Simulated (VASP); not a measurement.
These are LDA (Ceperley-Alder, Perdew-Zunger), VASP's LDA PAW potentials (set 64) (plane waves; VASP) values and carry that method's errors.

VASP ran on this input.

File KPOINTS:
```
Automatic
0
G
9 9 9
0 0 0
```

### POSCAR
```
Be2C
1
    0.0000000000     2.0791527866     2.0791527866
    2.0791527866     0.0000000000     2.0791527866
    2.0791527866     2.0791527866     0.0000000000
Be C
2 1
Direct
  0.2500000000   0.2500000000   0.2500000000
  0.7500000000   0.7500000000   0.7500000000
  0.0000000000   0.0000000000   0.0000000000
```

**INCAR**
```
SYSTEM = Be2C
PREC = Accurate
ENCUT = 620
EDIFF = 1E-6
NELM = 100
ALGO = Normal
LREAL = .FALSE.
LASPH = .TRUE.
ISMEAR = 0
SIGMA = 0.05
LWAVE = .FALSE.
LCHARG = .FALSE.
IBRION = 2
ISIF = 3
NSW = 40
EDIFFG = -0.02
PSTRESS = 300
```

POTCAR, in this order: Be C (LDA.64 set). Program: vasp_std.

### Question
What will the output report for the number of irreducible k-points (NKPTS), largest plane-wave count, number of space-group operations, FFT grid (NGX, NGY, NGZ)?

### Answer

```yaml
number of irreducible k-points (NKPTS): 35
largest_plane_wave_count: 642
number_of_space_group_operations: 48
FFT grid (NGX, NGY, NGZ): 24 × 24 × 24
```

The compound is Be2C in the antifluorite structure. This run relaxes it under an external pressure of 30 GPa. Symmetry was kept, so distortions that lower it aren't found.
